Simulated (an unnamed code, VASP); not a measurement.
# Cross-check of AgC between VASP and the unnamed code, part 2 of 2

Aim: how closely do two programs agree when they are given the same cell, functional and k mesh? The cell is generated by rule, not measured, and may not be a known phase. Of the first pair: The cell is taken from a series of runs on this material, whose earlier steps may have relaxed, scaled, displaced or heated it; both programs get it as it stands.

VASP 6.6.1 and the unnamed code.

So far: The starting structure; the unnamed code: relaxation of cell and atoms, LDA, pair 1.

## 3. VASP: relaxation of cell and atoms, LDA, pair 1

Level of this step: LDA; plane waves and PAW (Ag, C); invented cell (VASP).

The same cell, functional (in two slightly different forms), mesh and smearing now go to VASP, with its own data sets.

Lines of VASP's logs that name or quote its potential files are left out.

INCAR reads:

```
SYSTEM = AgC
PREC = Accurate
ENCUT = 600
EDIFF = 1E-07
NELM = 120
ISMEAR = 1
SIGMA = 0.15
LREAL = .FALSE.
ALGO = Normal
GGA = PW92
NBANDS = 38
LASPH = .TRUE.
LORBIT = 11
LWAVE = .FALSE.
LCHARG = .FALSE.
ISIF = 3
IBRION = 2
NSW = 80
EDIFFG = -0.005
GGA_COMPAT = .FALSE.
NELMIN = 4
KPAR = 2
```

POSCAR reads:

```
AgC
1.0
    2.8390950000     -4.2010120000      0.0000000000
    2.8390950000      4.2010120000      0.0000000000
    0.0000000000      0.0000000000      4.2424850000
Ag C
4 4
Direct
    0.0000000881      0.5000000881      0.0000000000
    0.2510287610      0.2510287610      0.5000000000
    0.5000000881      0.0000000881      0.0000000000
    0.7489714152      0.7489714152      0.5000000000
    0.0000000881      0.5000000881      0.5000000000
    0.1169513525      0.1169513525      0.0000000000
    0.5000000881      0.0000000881      0.5000000000
    0.8830488237      0.8830488237      0.0000000000
```

KPOINTS reads:

```
Automatic mesh
0
Gamma
8 8 8
0 0 0
```

PAW data sets: Ag and C (LDA family, release 64).

Command:

```console
> mpirun -np 2 vasp_std
```

Numbers of over 12 decimals in the logs are rounded to 6 here.

Log:

```text
[banner, memory and clock lines left out]
running    2 mpi-ranks, on    1 nodes
 distrk:  each k-point on    1 cores,    2 groups
 distr:  one band on    1 cores,    1 groups

 POSCAR found type information on POSCAR AgC
 POSCAR found :  2 types and       8 ions
|                                                                             |
|               ----> ADVICE to this user running VASP <----                  |
|                                                                             |
|     You enforced a specific xc type in the INCAR file but a different       |
|     [... a line on the potential file left out ...]
|     I HOPE YOU KNOW WHAT YOU ARE DOING!                                     |
|                                                                             |

 LDA part: xc-table for (Slater(with rela. corr.)+PW92), standard interpolation
 POSCAR, INCAR and KPOINTS ok, starting setup
 FFT: planning ... GRIDC
 FFT: planning ... GRID_SOFT
 FFT: planning ... GRID
 WAVECAR not read
 entering main loop
       N       E                     dE             d eps       ncg     rms          rms(c)
DAV:   1     0.410417508611E+03    0.41042E+03   -0.33134E+04  7980   0.173E+03
DAV:   2    -0.274591423565E+02   -0.43788E+03   -0.42131E+03  8680   0.370E+02
DAV:   3    -0.510902444160E+02   -0.23631E+02   -0.22827E+02  8934   0.826E+01
DAV:   4    -0.516233673619E+02   -0.53312E+00   -0.53031E+00  8736   0.129E+01
DAV:   5    -0.516331542080E+02   -0.97868E-02   -0.97826E-02  9514   0.168E+00    0.276E+01
DAV:   6    -0.430863434974E+02    0.85468E+01   -0.56799E+01  9706   0.638E+01    0.233E+01
DAV:   7    -0.419686150217E+02    0.11177E+01   -0.11786E+01  8324   0.244E+01    0.106E+01
DAV:   8    -0.418183521191E+02    0.15026E+00   -0.13655E+00  9168   0.719E+00    0.415E+00
DAV:   9    -0.417856106361E+02    0.32741E-01   -0.22342E-01  9262   0.306E+00    0.935E-01
DAV:  10    -0.417747059637E+02    0.10905E-01   -0.28544E-02  8800   0.112E+00    0.427E-01
DAV:  11    -0.417734376614E+02    0.12683E-02   -0.82807E-03  8820   0.482E-01    0.210E-01
DAV:  12    -0.417731434900E+02    0.29417E-03   -0.12248E-03  9556   0.259E-01    0.581E-02
DAV:  13    -0.417731465604E+02   -0.30704E-05   -0.19167E-04  8926   0.104E-01    0.245E-02
DAV:  14    -0.417731442312E+02    0.23292E-05   -0.17818E-05  9418   0.261E-02    0.550E-03
DAV:  15    -0.417731442193E+02    0.11845E-07   -0.31745E-06  8594   0.111E-02    0.222E-03
DAV:  16    -0.417731441583E+02    0.60984E-07   -0.21313E-07  6992   0.357E-03
   1 F= -.41773144E+02 E0= -.41774607E+02  d E =-.417731E+02
[... from here on, the cycles between the ionic steps are left out ...]
   2 F= -.41773038E+02 E0= -.41774564E+02  d E =0.105907E-03
   3 F= -.41773184E+02 E0= -.41774668E+02  d E =-.394414E-04
   4 F= -.41773229E+02 E0= -.41774720E+02  d E =-.451367E-04
   5 F= -.41773229E+02 E0= -.41774722E+02  d E =-.456760E-04
   6 F= -.41773266E+02 E0= -.41774766E+02  d E =-.363549E-04
   7 F= -.41773275E+02 E0= -.41774783E+02  d E =-.458768E-04
   8 F= -.41773273E+02 E0= -.41774775E+02  d E =0.172662E-05
 trial-energy change:    0.000002  1 .order    0.000001   -0.000008    0.000011
 step:   0.3555(harm=  0.3555)  dis= 0.00014  next Energy=   -41.773277 (dE=-0.182E-05)
 bond charge predicted
       N       E                     dE             d eps       ncg     rms          rms(c)
DAV:   1    -0.417732820626E+02   -0.85996E-05   -0.37049E-04  7980   0.109E-01    0.153E-02
DAV:   2    -0.417732777830E+02    0.42797E-05   -0.20928E-05  8928   0.350E-02    0.854E-03
DAV:   3    -0.417732769923E+02    0.79069E-06   -0.13062E-06  9222   0.748E-03    0.433E-03
DAV:   4    -0.417732767548E+02    0.23750E-06   -0.84757E-07  8768   0.502E-03    0.170E-03
DAV:   5    -0.417732767439E+02    0.10843E-07   -0.82137E-08  5004   0.165E-03
   9 F= -.41773277E+02 E0= -.41774782E+02  d E =-.159137E-05
 curvature:  -0.20 expect dE=-0.737E-06 dE for cont linesearch -0.699E-10
 trial: gam= 0.34861 g(F)=  0.178E-05 g(S)=  0.198E-05 ort =-0.634E-07 (trialstep = 0.734E+00)
 search vector abs. value=  0.509E-05
 reached required accuracy - stopping structural energy minimisation
```

Parts of OUTCAR (step 3):

```text
ion  position               nearest neighbor table
   1  0.000  0.500  0.000-   5 2.12   5 2.12   8 2.23   6 2.23   3 2.84   3 2.84   2 2.99   4 2.99
                             4 2.99   2 2.99
   2  0.251  0.251  0.500-   5 2.10   7 2.10   6 2.25   6 2.25   4 2.83   4 2.85   1 2.99   3 2.99
                             1 2.99   3 2.99
   3  0.500  0.000  0.000-   7 2.12   7 2.12   8 2.23   6 2.23   1 2.84   1 2.84   2 2.99   4 2.99
                             4 2.99   2 2.99
   4  0.749  0.749  0.500-   5 2.10   7 2.10   8 2.25   8 2.25   2 2.83   2 2.85   1 2.99   1 2.99
                             3 2.99   3 2.99
   5  0.000  0.500  0.500-   2 2.10   4 2.10   1 2.12   1 2.12
   6  0.117  0.117  0.000-   8 1.33   3 2.23   1 2.23   2 2.25   2 2.25
   7  0.500  0.000  0.500-   2 2.10   4 2.10   3 2.12   3 2.12
   8  0.883  0.883  0.000-   6 1.33   3 2.23   1 2.23   4 2.25   4 2.25

  LATTYP: Found a base centered orthorhombic cell.
 ALAT       =     5.6781900000
 B/A-ratio  =     1.4797011019
 C/A-ratio  =     0.7471544630

 Subroutine GETGRP returns: Found  8 space group operations
 (whereof  8 operations were pure point group operations)

The static configuration has the point symmetry D_2h.

 Found    105 irreducible k-points:

   k-points           NKPTS =    105   k-points in BZ     NKDIM =    105   number of bands    NBANDS=     38

   dimension x,y,z NGX =    42 NGY =   42 NGZ =   36
   dimension x,y,z NGXF=    84 NGYF=   84 NGZF=   72

   ENCUT  =  600.0 eV  44.10 Ry    6.64 a.u.  10.13 10.13  8.47*2*pi/ulx,y,z

   NELECT =      60.0000    total number of electrons

 k-points in reciprocal lattice and weights: Automatic mesh
   0.00000000  0.00000000  0.00000000       0.002
   0.12500000  0.00000000  0.00000000       0.008
   0.25000000  0.00000000  0.00000000       0.008
   0.37500000  0.00000000  0.00000000       0.008
   0.50000000  0.00000000  0.00000000       0.004
   0.12500000  0.12500000  0.00000000       0.004
   0.25000000  0.12500000  0.00000000       0.008
   0.37500000  0.12500000  0.00000000       0.008
   0.50000000  0.12500000  0.00000000       0.008
[...]
-0.37500000  0.37500000  0.50000000       0.004
   0.50000000  0.50000000  0.50000000       0.002

 average (electrostatic) potential at core
       1 -72.8731       2 -72.8651       3 -72.8731       4 -72.8651       5 -52.1614
       6 -52.3364       7 -52.1614       8 -52.3364

 E-fermi :   7.6483

 k-point     1 :       0.0000    0.0000    0.0000
  band No.  band energies     occupation
    ...
     27       5.4195      2.00000
     28       6.3086      2.00000
     29       6.3639      2.00000
     30       7.3463      2.01532
     31       7.4605      2.07069
     32       9.0103     -0.00000
     33       9.2741     -0.00000
     34       9.6013     -0.00000
     35       9.8579     -0.00000
     36      10.2673     -0.00000
    ...

 k-point     2 :       0.1250    0.0000    0.0000
  band No.  band energies     occupation
    ...
     27       5.4873      2.00000
     28       6.3309      2.00000
     29       6.4000      2.00000
     30       7.2578      2.00144
     31       7.5306      1.97206
     32       8.4979     -0.00000
     33       9.0775     -0.00000
     34       9.8073     -0.00000
     35       9.9837     -0.00000
     36      10.2240     -0.00000
    ...

 k-point     3 :       0.2500    0.0000    0.0000
  band No.  band energies     occupation
    ...
     27       5.6362      2.00000
     28       6.3603      2.00000
     29       6.5242      2.00000
     30       7.0281      2.00000
     31       7.5630      1.81125
     32       8.1381     -0.00004
     33       8.7139     -0.00000
     34       9.5076     -0.00000
     35       9.6910     -0.00000
     36      10.8084      0.00000
    ...

  Total       -0.0054871     -0.0133172      0.0110279     -0.0000000      0.0000000      0.0000000
  in kB       -0.0869456     -0.2110184      0.1747431     -0.0000000      0.0000000      0.0000000
  external PRESSURE =      -0.0410736 kB  Pullay stress =       0.0000000 kB

  energy-cutoff  :      600.00
  volume of cell :      101.11
      direct lattice vectors                 reciprocal lattice vectors
     2.833219171 -4.204605765  0.000000000     0.176477699 -0.118917213  0.000000000
     2.833219171  4.204605765  0.000000000     0.176477699  0.118917213  0.000000000
     0.000000000  0.000000000  4.243941103     0.000000000  0.000000000  0.235630037

 POSITION                                       TOTAL-FORCE (eV/Angst)
 -----------------------------------------------------------------------------------
      1.41661      2.10230      0.00000        -0.000000      0.000000      0.000000
      1.42321      0.00000      2.12197        -0.002054      0.000000      0.000000
      1.41661     -2.10230      0.00000         0.000000      0.000000      0.000000
      4.24323      0.00000      2.12197         0.002054      0.000000      0.000000
      1.41661      2.10230      2.12197         0.000000      0.000000      0.000000
      0.66370      0.00000      0.00000        -0.003776      0.000000      0.000000
      1.41661     -2.10230      2.12197        -0.000000      0.000000      0.000000
      5.00274      0.00000      0.00000         0.003776      0.000000     -0.000000
 -----------------------------------------------------------------------------------
    total drift:                               -0.001307     -0.000000     -0.000000

  FREE ENERGIE OF THE ION-ELECTRON SYSTEM (eV)
  ---------------------------------------------------
  free  energy   TOTEN  =       -41.7732767439 eV

  energy  without entropy=      -41.7777925933  energy(sigma->0) =      -41.77478203

 reached required accuracy - stopping structural energy minimisation

 total charge
# of ion       s       p       d       tot
------------------------------------------
    1        0.476   0.499   9.059  10.034
    2        0.473   0.498   9.071  10.041
    3        0.476   0.499   9.059  10.034
    4        0.473   0.498   9.071  10.041
    5        0.898   1.311   0.000   2.209
    6        0.878   1.548   0.000   2.427
    7        0.898   1.311   0.000   2.209
    8        0.878   1.548   0.000   2.427
--------------------------------------------------
tot          5.449   7.713  36.260  49.423

[... 3 further parts left out ...]
```

The run keeps the 8 symmetry operations of its start, so it cannot find a distortion of lower symmetry.

## 4. Differences

Known differences besides the potentials themselves: the data sets hold 92 valence electrons in the unnamed code (on its default PAW (the set named soft_2) files) and 60 in VASP; the cutoff is 420 eV in the unnamed code and 600 eV in VASP; VASP's log shows a relativistic correction to its local exchange, the unnamed code's none; the unnamed code adds a Pulay correction to the stress that steers its cell, VASP none. Total energies have different zeros and are not compared.

Compared:

```
                                         quantity  unnamed   VASP  difference
                                      volume (Å³)  101.21  101.11     +0.10 %
edge a after relaxation, in the typed setting (Å)   5.071   5.070     +0.01 %
edge c after relaxation, in the typed setting (Å)   4.242   4.244     -0.04 %
```

## 5. VASP: relaxation of cell and atoms, LDA, pair 2

The relaxed volume is the usual yardstick between codes: in a stiff, nearly cubic crystal its relative difference is about their pressure difference at one cell divided by the bulk modulus. This pair takes another cell of the material, with 4 atoms against 8 for the pair before.

INCAR, as its differences from that of step 3:

```diff
@@ -10,3 +10,3 @@
 GGA = PW92
-NBANDS = 38
+NBANDS = 21
 LASPH = .TRUE.
```

POSCAR reads:

```
AgC
1.0
   -3.1841097233      0.0000000000      0.0000000000
    0.0000000000     -2.7449281108     -2.9269302377
    0.0000000000     -2.7449281108      2.9269302377
Ag C
2 2
Direct
    0.0000000000      0.4275000529      0.5724999471
    0.0000000000      0.9275000529      0.0724999471
    0.5000000000      0.0395523553      0.4604476447
    0.5000000000      0.8154477505      0.6845522495
```

KPOINTS reads:

```
Automatic mesh
0
Gamma
12 10 10
0 0 0
```

Command:

```console
> mpirun -np 2 vasp_std
```

Log:

```text
[banner, memory and clock lines left out]
running    2 mpi-ranks, on    1 nodes
[...]
[... a notice as in an earlier step ...]

 LDA part: xc-table for (Slater(with rela. corr.)+PW92), standard interpolation
 POSCAR, INCAR and KPOINTS ok, starting setup
[...]
entering main loop
       N       E                     dE             d eps       ncg     rms          rms(c)
DAV:   1     0.186351742042E+03    0.18635E+03   -0.16416E+04  9114   0.154E+03
DAV:   2    -0.191833831109E+02   -0.20554E+03   -0.19547E+03 10064   0.327E+02
DAV:   3    -0.282759433908E+02   -0.90926E+01   -0.89549E+01 10592   0.690E+01
DAV:   4    -0.283835838397E+02   -0.10764E+00   -0.10758E+00  9944   0.836E+00
[...]
DAV:  12    -0.232755690029E+02    0.29960E-05   -0.58189E-05  9744   0.510E-02    0.165E-02
DAV:  13    -0.232755690572E+02   -0.54362E-07   -0.23702E-06 10648   0.121E-02    0.309E-03
DAV:  14    -0.232755689846E+02    0.72672E-07   -0.28995E-07  9708   0.370E-03
   1 F= -.23275569E+02 E0= -.23275281E+02  d E =-.232756E+02
[...]
N       E                     dE             d eps       ncg     rms          rms(c)
DAV:   1    -0.232759844806E+02   -0.41542E-03   -0.64127E-03  9534   0.783E-01    0.138E-01
DAV:   2    -0.232756035864E+02    0.38089E-03   -0.13157E-03  9539   0.420E-01    0.613E-02
DAV:   3    -0.232755852748E+02    0.18312E-04   -0.30351E-05 10085   0.540E-02    0.358E-02
DAV:   4    -0.232755819783E+02    0.32965E-05   -0.16521E-05  9919   0.248E-02    0.141E-02
DAV:   5    -0.232755817057E+02    0.27268E-06   -0.26535E-06  9973   0.132E-02    0.377E-03
DAV:   6    -0.232755815341E+02    0.17159E-06   -0.64299E-07  9864   0.771E-03    0.515E-04
DAV:   7    -0.232755815398E+02   -0.57626E-08   -0.56263E-08  4847   0.223E-03
   2 F= -.23275582E+02 E0= -.23275286E+02  d E =-.125553E-04
 trial-energy change:   -0.000013  1 .order   -0.000012   -0.000035    0.000010
 step:   0.7797(harm=  0.7797)  dis= 0.00022  next Energy=   -23.275582 (dE=-0.135E-04)
 reached required accuracy - stopping structural energy minimisation
```

Hardware: 2 MPI ranks of Intel Xeon 6975P-C (Granite Rapids), shared host.

From OUTCAR (step 5):

```text
  Total        0.0141836      0.0136176      0.0022081      0.0000000      0.0000000      0.0000000
  in kB        0.4446247      0.4268810      0.0692197      0.0000000      0.0000000      0.0000000
  external PRESSURE =       0.3135751 kB  Pullay stress =       0.0000000 kB

 POSITION                                       TOTAL-FORCE (eV/Angst)
 -----------------------------------------------------------------------------------
      0.00000     -2.74375      0.42428         0.000000      0.000000      0.000000
      0.00000     -2.74375     -2.50180         0.000000      0.000000      0.000000
     -1.59152     -1.37187      1.23130         0.000000     -0.000000     -0.002584
     -1.59152     -4.11562     -0.38273         0.000000     -0.000000      0.002584
 -----------------------------------------------------------------------------------
    total drift:                                0.000000      0.000001     -0.000070

  FREE ENERGIE OF THE ION-ELECTRON SYSTEM (eV)
  ---------------------------------------------------
  free  energy   TOTEN  =       -23.2755815398 eV

  energy  without entropy=      -23.2746954203  energy(sigma->0) =      -23.27528617

[... 1 part as in an earlier step ...]

[... 3 further parts left out ...]
[key lines of the parts left out:]
E-fermi :   7.4884
```

## 6. The unnamed code: relaxation of cell and atoms, LDA, pair 2

Its own start cell and the same functional (in two slightly different forms), mesh and smearing now go to the unnamed code, which takes its cutoff from its data sets.

The two relaxations start from unlike cells of this crystal, so only their ends are compared.

input.yaml reads:

```yaml
crystal:
  lattice:
    - [-3.0451901394, 0.0, 0.0]
    - [0.0, -3.0451901394, -2.6454642229]
    - [0.0, -3.0451901394, 2.6454642229]
  atoms:
    - { symbol: Ag, position: [0.0, 0.4275, 0.5725] }
    - { symbol: Ag, position: [0.0, 0.9275, 0.0725] }
    - { symbol: C, position: [0.5, 0.064098353, 0.435901647] }
    - { symbol: C, position: [0.5, 0.790901647, 0.709098353] }
kpoints:
  mp_grid: { grid: [12, 10, 10] }
hamiltonian:
  xc: lda
scf:
  occupations: { method: methfessel_paxton, width: 0.15 }
output:
  forces: true
  stress: true
  eigenvalues: true
relax:
  adjacent_minimum: "off"
  f_tol: 0.002
  max_steps: 120
  cell: { stress_tol: 0.03 }
```

Command:

```console
> dft run input.yaml --threads 4 --pin off --max-ram 7168MiB --backend cpu --events-out ev --progress --plain --runs-dir out
```

Log:

```text
[...]
Crystal: 4 atoms, lattice volume = 49.064 Å³
Basis set: ecut = 420 eV, 957 PW (Γ)
Bands: 28, of which v1, the nominal top of the filled ones, is band 23 counted from 1 (22 counted from 0)
Symmetry: 8 space group operations
[...]
k-points: 217 of 1200
[...]
--- Relaxed structure (9 steps of the walk, 9 accepted, 2 SCFs on fresh bases) ---
[...]
cell:  # Å, volume = 51.0799 Å³
    - [-3.181660, 0.0, 0.0]
    - [0.0, -2.742834, -2.926623]
    - [0.0, -2.742834, 2.926623]
  atoms:
    - { symbol: Ag, position: [0, 0.4275, 0.5725] }
    - { symbol: Ag, position: [0, 0.9275, 0.072500] }
    - { symbol: C, position: [0.500000, 0.039662, 0.460338] }
    - { symbol: C, position: [0.500000, 0.815338, 0.684662] }
[key lines of the parts left out:]
SCF converged after 5 iterations
Free energy (F): -15397.729715 eV
Fermi energy:    14.110878 eV
P = ⅓ Tr σ = -0.0067 GPa (-0.067 kbar)
```

It took 43 s on 4 threads of Arm Neoverse V2, shared host.

## 7. Side by side

What differs besides the data sets and the points named for the pairs above, as far as they apply: the data sets hold 46 valence electrons in the unnamed code (on its default PAW (the set named soft_2) files) and 30 in VASP. Total energies have different zeros and are not compared.

Compared:

```
                                         quantity  unnamed  VASP  difference
                                      volume (Å³)   51.08  51.11     -0.06 %
edge a after relaxation, in the typed setting (Å)   3.182  3.183     -0.04 %
edge b after relaxation, in the typed setting (Å)   4.011  4.011     +0.00 %
```

## 8. Results

| Quantity | Value |
| --- | --- |
| difference in volume (relaxation of cell and atoms, LDA, pair 1) | 0.097 % |
| difference in volume (relaxation of cell and atoms, LDA, pair 2) | -0.059 % |

In words: The difference in volume is 0.097 % (relaxation of cell and atoms, LDA, pair 1), within the 1.2 % picked in this series as the mark of a large difference, as far as the stopping tolerances let one tell. The data sets hold unlike numbers of valence electrons (92 in the unnamed code and 60 in VASP and 46 in the unnamed code and 30 in VASP), so part of the differences may come from the potentials. Such differences can come from data sets, numerical settings and the points named under the comparisons, not from the functional's error against experiment.

[Lines on the potential files, build, host, timing and source positions are cut from VASP's logs without a mark.]

[Logs are printed without paths, hosts, clocks, repeated set-up lines and the standing remarks that a program may print on its own settings, such as how far it seeks lower states.]

[Hosts, paths, dates, database ids (printed as entryN), source tags and the programs' standing remarks are cut or masked in the printed files.]

[VASP runs that did not converge can be left out without a line of their own.]
